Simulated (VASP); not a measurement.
# WSeS in VASP: a series of runs

Aim: see how the results for WSeS move with the level of theory and the settings. Levels: PBE+D3(BJ), r2SCAN, LDA. Tasks: band structure, phonons.

Program: VASP 6.6.1. These are calculated values, not measurements. Logs are shortened: lines on timing, memory, paths and dates and some standing lists are left out, and cuts for length are marked.

### 1 The structure

The cell holds a slab with vacuum, 3 atoms: a = 3.223 Å, b = 3.223 Å, c = 21.321 Å, α = 90.00°, β = 90.00°, γ = 120.00°.

The cell was built by a generator and needn't be a form met in nature.

### 2 Band structure, PBE+D3(BJ)

INCAR

```
SYSTEM = WSeS
PREC = Accurate
ENCUT = 520
EDIFF = 1E-7
ISMEAR = 0
SIGMA = 0.03
LREAL = .False.
LASPH = .True.
NELM = 80
ALGO = Normal
ISIF = 2
LWAVE = .False.
LCHARG = .False.
LMAXMIX = 4
LDIPOL = .True.
IDIPOL = 3
DIPOL = 0.5 0.5 0.500
GGA = PE
IVDW = 12
NBANDS = 20
LVHAR = .True.
LVACPOTAV = .True.
```

KPOINTS

```
Automatic mesh
0
Gamma
  12 12 1
  0 0 0
```

POSCAR

```
WSeS                                    
1.0
    3.2228392444      0.0000000000      0.0000000000
   -1.6114196222      2.7910606601      0.0000000000
    0.0000000000      0.0000000000     21.3211447300
  W               S               Se            
     1     1     1
Direct
     0.0000000000000000    0.0000000000000000    0.5027952916379235
     0.3333333300000021    0.6666666699999979    0.5751123372098235
     0.3333333300000021    0.6666666699999979    0.4220923711522531
```

KPOINTS_OPT

```
explicit points
67
Reciprocal
 0.0000000000  0.0000000000  0.0000000000 1
 0.0357142900  0.0000000000  0.0000000000 1
 0.0714285700  0.0000000000  0.0000000000 1
 0.1071428600  0.0000000000  0.0000000000 1
 0.1428571400  0.0000000000  0.0000000000 1
 0.1785714300  0.0000000000  0.0000000000 1
 0.2142857100  0.0000000000  0.0000000000 1
 0.2500000000  0.0000000000  0.0000000000 1
 0.2857142900  0.0000000000  0.0000000000 1
 0.3214285700  0.0000000000  0.0000000000 1
 0.3571428600  0.0000000000  0.0000000000 1
 0.3928571400  0.0000000000  0.0000000000 1
 0.4285714300  0.0000000000  0.0000000000 1
 0.4642857100  0.0000000000  0.0000000000 1
 0.5000000000  0.0000000000  0.0000000000 1
 0.4791666700  0.0416666700  0.0000000000 1
 0.4583333300  0.0833333300  0.0000000000 1
 0.4375000000  0.1250000000  0.0000000000 1
 0.4166666700  0.1666666700  0.0000000000 1
 0.3958333300  0.2083333300  0.0000000000 1
 0.3750000000  0.2500000000  0.0000000000 1
 0.3541666700  0.2916666700  0.0000000000 1
 0.3333333300  0.3333333300  0.0000000000 1
 0.3137254900  0.3137254900  0.0000000000 1
 0.2941176500  0.2941176500  0.0000000000 1
 0.2745098000  0.2745098000  0.0000000000 1
 0.2549019600  0.2549019600  0.0000000000 1
 0.2352941200  0.2352941200  0.0000000000 1
 0.2156862700  0.2156862700  0.0000000000 1
 0.1960784300  0.1960784300  0.0000000000 1
 0.1764705900  0.1764705900  0.0000000000 1
 0.1568627500  0.1568627500  0.0000000000 1
 0.1372549000  0.1372549000  0.0000000000 1
 0.1176470600  0.1176470600  0.0000000000 1
 0.0980392200  0.0980392200  0.0000000000 1
 0.0784313700  0.0784313700  0.0000000000 1
 0.0588235300  0.0588235300  0.0000000000 1
 0.0392156900  0.0392156900  0.0000000000 1
 0.0196078400  0.0196078400  0.0000000000 1
 0.0000000000  0.0000000000  0.0000000000 1
 0.0000000000  0.0000000000  0.0000000000 1
 0.0067562500 -0.0033781300  0.0000000000 1
-0.0067562500  0.0033781300  0.0000000000 1
 0.0197057400 -0.0098528700  0.0000000000 1
-0.0197057400  0.0098528700  0.0000000000 1
 0.0000000000  0.0058510900  0.0000000000 1
 0.0000000000 -0.0058510900  0.0000000000 1
 0.0000000000  0.0170656700  0.0000000000 1
 0.0000000000 -0.0170656700  0.0000000000 1
 0.5000000000  0.0000000000  0.0000000000 1
 0.5067562500 -0.0033781300  0.0000000000 1
 0.4932437500  0.0033781300  0.0000000000 1
 0.5197057400 -0.0098528700  0.0000000000 1
 0.4802942600  0.0098528700  0.0000000000 1
 0.5000000000  0.0058510900  0.0000000000 1
 0.5000000000 -0.0058510900  0.0000000000 1
 0.5000000000  0.0170656700  0.0000000000 1
 0.5000000000 -0.0170656700  0.0000000000 1
 0.3333333300  0.3333333300  0.0000000000 1
 0.3400895800  0.3299552000  0.0000000000 1
 0.3265770800  0.3367114600  0.0000000000 1
 0.3530390700  0.3234804600  0.0000000000 1
 0.3136275900  0.3431862000  0.0000000000 1
 0.3333333300  0.3391844200  0.0000000000 1
 0.3333333300  0.3274822400  0.0000000000 1
 0.3333333300  0.3503990000  0.0000000000 1
 0.3333333300  0.3162676600  0.0000000000 1
```

Potentials or basis: VASP PAW PBE potentials, release 64 (W_sv, S, Se).

On the command line:

```console
$ cat potpaw_PBE.64/W_sv/POTCAR potpaw_PBE.64/S/POTCAR potpaw_PBE.64/Se/POTCAR > POTCAR
$ mpirun -np 1 vasp_std > vasp.out
```

OUTCAR:

```text
SYSTEM = WSeS
   PREC = Accurate
   ENCUT = 520
   EDIFF = 1E-7
   ISMEAR = 0
   LREAL = .False.
   LASPH = .True.
   NELM = 80
   ISIF = 2
   GGA = PE
   IVDW = 12
 IVDW          = 12

 ion  position               nearest neighbor table
   1  0.000  0.000  0.503-   2 2.42   2 2.42   2 2.42   3 2.53   3 2.53   3 2.53
   2  0.333  0.667  0.575-   1 2.42   1 2.42   1 2.42
   3  0.333  0.667  0.422-   1 2.53   1 2.53   1 2.53

  LATTYP: Found a hexagonal cell.
 ALAT       =     3.2228392444
 C/A-ratio  =     6.6156401586

  Lattice vectors:

 A1 = (   3.2228392444,   0.0000000000,   0.0000000000)
 A2 = (  -1.6114196222,   2.7910606601,   0.0000000000)
 A3 = (   0.0000000000,   0.0000000000,  21.3211447300)

Analysis of symmetry for initial positions (statically):
=====================================================================
 Subroutine PRICEL returns:
 Original cell was already a primitive cell.

 Routine SETGRP: Setting up the symmetry group for a
 hexagonal supercell.

 Subroutine GETGRP returns: Found  6 space group operations
 (whereof  6 operations were pure point group operations)
 out of a pool of 24 trial point group operations.

The static configuration has the point symmetry C_3v.

Analysis of symmetry for dynamics (positions and initial velocities):
=====================================================================
 Subroutine PRICEL returns:
 Original cell was already a primitive cell.

 Routine SETGRP: Setting up the symmetry group for a
 hexagonal supercell.

 Subroutine GETGRP returns: Found  6 space group operations
 (whereof  6 operations were pure point group operations)
 out of a pool of 24 trial point group operations.

The dynamic configuration has the point symmetry C_3v.

 Subroutine INISYM returns: Found  6 space group operations
 (whereof  6 operations are pure point group operations),
 and found     1 'primitive' translations

----------------------------------------------------------------------------------------

                                     Primitive cell

  volume of cell :     191.7867

  direct lattice vectors                    reciprocal lattice vectors
     3.222839244  0.000000000  0.000000000     0.310285411  0.179143366  0.000000000
    -1.611419622  2.791060660  0.000000000     0.000000000  0.358286731  0.000000000
     0.000000000  0.000000000 21.321144730     0.000000000  0.000000000  0.046901797

  length of vectors
     3.222839244  3.222839246 21.321144730     0.358286731  0.358286731  0.046901797

  position of ions in fractional coordinates (direct lattice)
     0.000000000  0.000000000  0.502795292
     0.333333330  0.666666670  0.575112337
     0.333333330  0.666666670  0.422092371

  ion indices of the primitive-cell ions
   primitive index   ion index
                 1           1
                 2           2
                 3           3

----------------------------------------------------------------------------------------

 KPOINTS: Automatic mesh

Automatic generation of k-mesh.
 Grid dimensions read from file:
 generate k-points for:   12   12    1

 Generating k-lattice:

  Cartesian coordinates                     Fractional coordinates (reciprocal lattice)
     0.025857118  0.014928614  0.000000000     0.083333333 -0.000000000  0.000000000
     0.000000000  0.029857228  0.000000000     0.000000000  0.083333333  0.000000000
     0.000000000  0.000000000  0.046901797     0.000000000  0.000000000  1.000000000

  Length of vectors
     0.029857228  0.029857228  0.046901797

  Shift w.r.t. Gamma in fractional coordinates (k-lattice)
     0.000000000  0.000000000  0.000000000

 Subroutine IBZKPT returns following result:
 ===========================================

 Found     19 irreducible k-points:

 Following reciprocal coordinates:
            Coordinates               Weight
  0.000000  0.000000  0.000000      1.000000
  0.083333  0.000000  0.000000      6.000000
  0.166667  0.000000  0.000000      6.000000
  0.250000  0.000000  0.000000      6.000000
  0.333333 -0.000000  0.000000      6.000000
  0.416667 -0.000000  0.000000      6.000000
[... 11 lines left out ...]
  0.333333  0.250000  0.000000     12.000000
  0.333333  0.333333  0.000000      2.000000
   k-points           NKPTS =     19   k-points in BZ     NKDIM =     19   number of bands    NBANDS=     20
   number of dos      NEDOS =    301   number of ions     NIONS =      3
   total plane-waves  NPLWV =  92160
   dimension x,y,z NGX =    24 NGY =   24 NGZ =  160
   dimension x,y,z NGXF=    48 NGYF=   48 NGZF=  320
   ions per type =               1   1   1
   NGX,Y,Z   is equivalent  to a cutoff of  12.38, 12.38, 12.48 a.u.
   NGXF,Y,Z  is equivalent  to a cutoff of  24.76, 24.76, 24.95 a.u.
 SYSTEM =  WSeS
   PREC   = accura    normal or accurate (medium, high low for compatibility)
   ISTART =      0    job   : 0-new  1-cont  2-samecut
   ICHARG =      2    charge: 1-file 2-atom 10-const
   ISPIN  =      1    spin polarized calculation?
   LNONCOLLINEAR =      F non collinear calculations
   LSORBIT =      F    spin-orbit coupling
   LASPH  =      T    aspherical Exc in radial PAW
   ENCUT  =  520.0 eV  38.22 Ry    6.18 a.u.   5.99  5.99 39.64*2*pi/ulx,y,z
   NELM   =     80;   NELMIN=  2; NELMDL= -5     # of ELM steps
   EDIFF  = 0.1E-06   stopping-criterion for ELM
   LREAL  =      F    real-space projection
   EDIFFG = 0.1E-05   stopping-criterion for IOM
   NSW    =      0    number of steps for IOM
   IBRION =     -1    ionic relax: 0-MD 1-quasi-New 2-CG
   NFREE  =      0    steps in history (QN), initial steepest desc. (CG)
   ISIF   =      2    stress and relaxation
   ISYM   =      2    0-nonsym 1-usesym 2-fastsym
   POTIM  = 0.5000    time-step for ionic-motion
   TEBEG  =    0.0;   TEEND  =   0.0 temperature during run
   PSTRESS=    0.0 pullay stress
   NELECT =      26.0000    total number of electrons
   NUPDOWN=      -1.0000    fix difference up-down
   EMIN   =  10.00;   EMAX   =-10.00  energy-range for DOS
   EFERMI =   0.00;   METHOD = LEGACY
   ISMEAR =     0;   SIGMA  =   0.03  broadening in eV -4-tet -1-fermi 0-gaus
   EFERMI_NEDOS =   21; number of points for ismear=-14 and -15
   IALGO  =     38    algorithm
   IMIX   =      4    mixing-type and parameters
     AMIX     =   0.40;   BMIX     =  1.00
     AMIX_MAG =   1.60;   BMIX_MAG =  1.00
  volume/ion in A,a.u.               =      63.93       431.41
  Fermi-wavevector in a.u.,A,eV,Ry     =   0.840994  1.589249  9.623015  0.707272
  Thomas-Fermi vector in A             =   1.955467
   LORBIT       =      0    0 simple, 1 ext, 2 COOP (PROOUT), +10 PAW based schemes
   GGA     = PE    functional components
   LHFCALC =     F    Hartree Fock is set to
   AEXX    =    0.0000 exact exchange contribution
   IVDW    =    12    specifies the selected vdW correction
   LEPSILON=     F    determine dielectric tensor
   LRPA    =     F    only Hartree local field effects (RPA)
 non-spin polarized calculation
 Gauss-broadening in eV      SIGMA  =   0.03
  energy-cutoff  :      520.00
  volume of cell :      191.79
 maximum number of plane-waves:      5226
 NGX is ok and might be reduce to    24
   NGX = 11   NGY = 11   NGZ = 79

 number of electron      26.0000003 magnetization

 dipolmoment           0.000000      0.000000      0.035307 electrons x Angstroem

 Free energy of the ion-electron system (eV)
  ---------------------------------------------------
  ext. energy  EPLUGINS =         0.00000000
  ---------------------------------------------------
  free energy    TOTEN  =       -22.60942557 eV

  energy without entropy =      -22.60942557  energy(sigma->0) =      -22.60942557

 E-fermi :  -1.6592     XC(G=0):  -3.7179

 val. band max:       -1.8943036394   @ k =   0.3333   0.3333   0.0000
 cond. band min:      -0.1044523494   @ k =   0.1667   0.1667   0.0000
 fundamental gap:      1.7898512900
 Fermi energy:        -1.6592204407

 k-point     1 :       0.0000    0.0000    0.0000
  band No.  band energies     occupation
      1     -75.8905      2.00000
      2     -40.1397      2.00000
      3     -39.9845      2.00000
      4     -39.9845      2.00000
      5     -16.7236      2.00000
      6     -15.2289      2.00000
[... 12 lines left out ...]
     19       3.3074      0.00000
     20       3.5290      0.00000

 k-point     2 :       0.0833    0.0000    0.0000
  band No.  band energies     occupation
      1     -75.8896      2.00000
      2     -40.1361      2.00000
      3     -40.0042      2.00000
      4     -39.9891      2.00000
      5     -16.6128      2.00000
      6     -15.1783      2.00000
[... 12 lines left out ...]
     19       3.5487      0.00000
     20       3.7439      0.00000
[... 350 lines left out ...]
      3     -40.1362      2.00000
      4     -40.0806      2.00000
      5     -14.3829      2.00000
      6     -14.1926      2.00000
[... 12 lines left out ...]
     19       5.5725      0.00000
     20       6.8736      0.00000

 k-point    19 :       0.3333    0.3333    0.0000
  band No.  band energies     occupation
      1     -75.8750      2.00000
      2     -40.1994      2.00000
      3     -40.1713      2.00000
      4     -40.0788      2.00000
      5     -14.2896      2.00000
      6     -14.1444      2.00000
[... 12 lines left out ...]
     19       4.9545      0.00000
     20       7.2120      0.00000

------------------------ aborting loop because EDIFF is reached ----------------------------------------

 Edisp (eV)   -0.97132

 E8    (eV) :    -0.4493

  FORCE on cell =-STRESS in cart. coord.  units (eV):
  Direction    XX          YY          ZZ          XY          YZ          ZX
  --------------------------------------------------------------------------------------
  -------------------------------------------------------------------------------------
  Total      -0.02524    -0.02524    -0.01876     0.00000    -0.00000     0.00000
  in kB      -0.21088    -0.21088    -0.15670     0.00000    -0.00000     0.00000
  external pressure =       -0.19 kB  Pullay stress =        0.00 kB

 VOLUME and BASIS-vectors are now :
 -----------------------------------------------------------------------------
  energy-cutoff  :      520.00
  volume of cell :      191.79
      direct lattice vectors                 reciprocal lattice vectors
     3.222839244  0.000000000  0.000000000     0.310285411  0.179143366  0.000000000
    -1.611419622  2.791060660  0.000000000     0.000000000  0.358286731  0.000000000
     0.000000000  0.000000000 21.321144730     0.000000000  0.000000000  0.046901797

 POSITION                                       TOTAL-FORCE (eV/Angst)
 -----------------------------------------------------------------------------------
      0.00000      0.00000     10.72017        -0.000000      0.000000     -0.005864
     -0.00000      1.86071     12.26205         0.000000     -0.000000      0.004716
     -0.00000      1.86071      8.99949        -0.000000     -0.000000      0.001148
 -----------------------------------------------------------------------------------
    total drift:                                0.000013     -0.000008     -0.000143

  FREE ENERGIE OF THE ION-ELECTRON SYSTEM (eV)
  ---------------------------------------------------
  free  energy   TOTEN  =       -23.5807424329 eV

  energy  without entropy=      -23.5807424329  energy(sigma->0) =      -23.58074243

 vacuum level on the upper side and lower side of the slab         3.840         3.129
```

Run time: 2.1 min. Hardware: 1 thread of Intel Xeon 6975P-C (Granite Rapids), shared host; peak memory 0.36 GiB.

What came out:

* Free energy: -23.5807 eV
* Largest force: 0.006 eV/Å
* Band gap on the k mesh: 1.79 eV, indirect (least direct gap 1.81 eV)
* Band gap along the path: 1.79 eV, indirect (least direct gap 1.81 eV)
* Dispersion energy per atom: -0.324 eV
* Ionisation potential of the upper face: 5.73 eV

Forces in eV/Å, atoms in the order of the input:
```
W    0.000  0.000 -0.006
S    0.000  0.000  0.005
Se   0.000  0.000  0.001
```

Caveat: spin-orbit coupling is left out, which moves the levels of the heavy elements. As with any semilocal functional, this PBE gap is likely too small.

### 3 Band structure, PBE+D3(BJ), spin-orbit coupling, no magnetisation

Changes to INCAR since step 2:

```diff
@@ -13,2 +13,6 @@
 LCHARG = .False.
+MAGMOM = 0 0 0 0 0 0 0 0 0
+LORBIT = 11
+LSORBIT = .True.
+GGA_COMPAT = .False.
 LMAXMIX = 4
@@ -19,3 +23,3 @@
 IVDW = 12
-NBANDS = 20
+NBANDS = 41
 LVHAR = .True.
```

KPOINTS is that of step 2.

POSCAR is that of step 2.

KPOINTS_OPT is that of step 2.

Potentials or basis: VASP PAW PBE potentials, release 64 (W_sv, S, Se).

On the command line:

```console
$ cat potpaw_PBE.64/W_sv/POTCAR potpaw_PBE.64/S/POTCAR potpaw_PBE.64/Se/POTCAR > POTCAR
$ mpirun -np 1 vasp_ncl > vasp.out
```

It took 12 min on 1 thread of Intel Xeon 6975P-C (Granite Rapids), shared host; peak memory 0.92 GiB.

It converged, with:

```
Free energy                                           : -24.3678 eV
Largest force                                         : 0.032 eV/Å
Valence electrons inside the program's atomic spheres : W 12.00; S 3.71; Se 3.90
Dispersion energy per atom                            : -0.324 eV
Work function of the upper face                       : 5.34 eV
Work function of the lower face                       : 4.63 eV
```

Forces in eV/Å, atoms in the order of the input:
```
W    0.000  0.000  0.003
S    0.000  0.000  0.029
Se   0.000  0.000 -0.032
```

### 4 Band structure, r2SCAN

INCAR

```
SYSTEM = WSeS
PREC = Accurate
ENCUT = 520
EDIFF = 1E-7
ISMEAR = 0
SIGMA = 0.03
LREAL = .False.
LASPH = .True.
NELM = 120
ALGO = All
ISIF = 2
LWAVE = .False.
LCHARG = .False.
LMAXMIX = 4
LDIPOL = .True.
IDIPOL = 3
DIPOL = 0.5 0.5 0.500
METAGGA = R2SCAN
LMIXTAU = .True.
NBANDS = 20
LVHAR = .True.
LVACPOTAV = .True.
AMIN = 0.01
```

KPOINTS is that of step 3.

POSCAR is that of step 3.

KPOINTS_OPT is that of step 3.

On the command line:

```console
$ cat potpaw_PBE.64/W_sv/POTCAR potpaw_PBE.64/S/POTCAR potpaw_PBE.64/Se/POTCAR > POTCAR
$ mpirun -np 1 vasp_std > vasp.out
```

It took 6.4 min on 1 thread of Intel Xeon 6975P-C (Granite Rapids), shared host; peak memory 0.46 GiB.

It converged, with:

```yaml
Free_energy: -75.8532 eV
Largest_force: 0.263 eV/Å
Band_gap_on_the_k_mesh: 1.93 eV, direct
Band_gap_along_the_path: 1.93 eV, direct
Ionisation_potential_of_the_upper_face: 5.94 eV
```

Forces on the atoms (eV/Å):
```
W    0.000  0.000 -0.110
S    0.000  0.000 -0.153
Se   0.000  0.000  0.263
```

Levels at points of the mesh, in eV from the valence-band top:
```
           k point  band 10  band 11  band 12  band 13  band 14  band 15  band 16  band 17
(0.00, 0.00, 0.00)    -2.44    -1.29    -1.29    -0.14     3.15     3.15     3.35     3.35
(0.50, 0.00, 0.00)    -3.36    -2.34    -1.07    -0.98     2.89     3.19     4.19     4.82
```

Caveat: the PAW data sets were made with another functional, which shifts forces and pressure a little; spin-orbit coupling is left out, which moves the levels of the heavy elements. r2SCAN opens gaps a little over a GGA but as a rule still falls short of measured ones.

(Part 1 of 2 ends here.)
